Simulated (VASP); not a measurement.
A cell of Li2O (relaxed from the CdI2 structure, space group P-3m1) near equilibrium:

```
CELL_PARAMETERS angstrom
      3.07791     0.00000     0.00000
     -1.53896     2.66555     0.00000
      0.00000     0.00000     3.79942
ATOMIC_POSITIONS crystal
  O  0.00000 0.00000 0.00000
  Li 0.33333 0.66667 0.17988
  Li 0.66667 0.33333 0.82012
```

Calculation: PBEsol GGA, VASP's PBE PAW potentials (set 64) (plane waves; VASP).

| run | σxx | σyy | σzz | largest shear component, with its sign (GPa) | largest force (eV/Å) |
|---|---|---|---|---|---|
| as it is | -0.11 | -0.11 | 0.10 | 0.00 | 0.001 |
| after one change | -0.44 | -0.44 | -0.77 | 0.00 | 0.094 |
Stress is in GPa, positive when the cell is compressed.

Question: Which change was made?
A. atom 1 (O) moved by 0.200 Å along y
B. shear strain γ_xz = -2.0 % with the ions relaxed
C. uniaxial strain of +2.0 % along z
D. atom 1 (O) moved by -0.025 Å along z

Answer: C, uniaxial strain of +2.0 % along z

The structure was generated: Li2O was put into the CdI2 type (P-3m1), which need not be its known phase.
